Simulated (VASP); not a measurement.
# CNH₃: constrained molecular dynamics

CNH₃, molecule in box, 5 atoms in the cell. PBE, constrained or biased molecular dynamics; PAW potentials C, N, H (PBE set).

Held coordinates: R 1 4.

## Input

INCAR:
```
SYSTEM = H3CN
  PREC = Normal
  EDIFF = 1E-5
  LREAL = .FALSE.
  ALGO = Normal
  NELMIN = 4
  ISYM = 0
  LWAVE = .FALSE.
  LCHARG = .FALSE.
  IBRION = 0
  ISIF = 2
  TEBEG = 350
  POTIM = 1.0
  RANDOM_SEED = 781472 0 0
  ENCUT = 400
  ISMEAR = 0
  SIGMA = 0.02
  MDALGO = 2
  SMASS = 0
  LBLUEOUT = .TRUE.
  NSW = 40
```

KPOINTS:
```
k-points
0
Gamma
  1 1 1
```

ICONST:
```
R 1 4 0
R 1 2 7
A 4 1 2 7
M 1 4 2 7
P 1 4 1 2 7
W 1 4 1.31 9 14 7
cX 1 7
X 4 7
```

POSCAR:
```
H3CN
1.0
    8.0000000000      0.0000000000      0.0000000000
    0.0000000000      9.0000000000      0.0000000000
    0.0000000000      0.0000000000      7.5000000000
C N H
1 1 3
Direct
    0.5245374900      0.4496722300      0.4972800000
    0.6070875000      0.5653166700      0.4620933300
    0.3929125000      0.4481055600      0.5379066700
    0.5863750000      0.3418500000      0.4873866700
    0.5350250000      0.6581500000      0.4764000000
```

Commands:
```
cat potpaw_PBE.64/C/POTCAR potpaw_PBE.64/N/POTCAR potpaw_PBE.64/H/POTCAR > POTCAR
mpirun -np 1 vasp_gam > vasp.out
```

## Result

- Mean force dA/dxi (eV per unit): -0.29

The thermostat is set to 350 K; after its first fifth the run averages 387 K.

The constraints are off by 5.0e-06 at most, with SHAKETOL = 1e-05.

ICONST:
```
R 1 4 0
R 1 2 7
A 4 1 2 7
M 1 4 2 7
P 1 4 1 2 7
W 1 4 1.31 9 14 7
cX 1 7
X 4 7
```

REPORT:
```
MDALGO =   2
               SCALING =       0
                 CNEXP =     9.000   14.000
           EQUI_REGIME =      0
          SHAKEMAXITER =      1000
              SHAKETOL =   0.100000E-04
          SHAKETOLSOFT =   0.100000E-04
              SHAKESCA =    2.00000000
           RANDOM_SEED =            781472                0                0

   original number of atomic DOF:         12
   number of independent constraints:      1
   number of active DOF:                  11

========================================
         MD step No.       1
========================================

  Atomic velocities initialized by STEP_tb

  >Monit_coord
   mc> R          1.26057
   mc> A          2.07404
   mc> M          0.60281
   mc> P          0.86607
   mc> W          0.87423
   mc> cX         4.19630
   mc> X          0.58637

  SHAKE converged in   13 steps

  >Const_coord
   cc> R    1.09175   1.09175  0.484170E-05

  >Blue_moon
        lambda        |z|^(-1/2)    GkT           |z|^(-1/2)*(lambda+GkT)
   b_m> -0.189704E+01  0.960803E+00 -0.287953E-13 -0.182268E+01

  >Energies
                    E_tot             E_pot             E_kin               EPS                ES
[... 57 lines left out ...]
   mc> M          0.61876
   mc> P          0.87981
   mc> W          0.87422
   mc> cX         4.07209
   mc> X          0.53777

  SHAKE converged in   11 steps

  >Const_coord
   cc> R    1.09175   1.09175  0.255299E-05

  >Blue_moon
        lambda        |z|^(-1/2)    GkT           |z|^(-1/2)*(lambda+GkT)
   b_m> -0.249904E+00  0.960803E+00  0.125757E-13 -0.240109E+00

  >Energies
                    E_tot             E_pot             E_kin               EPS                ES
   e_b>   -0.27227089E+02   -0.27344142E+02    0.14372154E+00    0.93930279E-02   -0.35407344E-01

  >Temperature
               T_sim     T_inst
   tmprt>    350.000    303.238

  >Thermostat:
           s(n+1) sdot(n+1)      s(n)   sdot(n)        Qs
   s_b>  -0.08229   0.02355  -0.10672   0.02531   0.00442

           RANDOM_SEED =            781472               30                0
```

Limits: the run is only 0.04 ps long, so its averages are rough.

VASP 6.6.1 took 164 s on 1 core (AMD EPYC 7R43 (Zen 3)), a shared host.
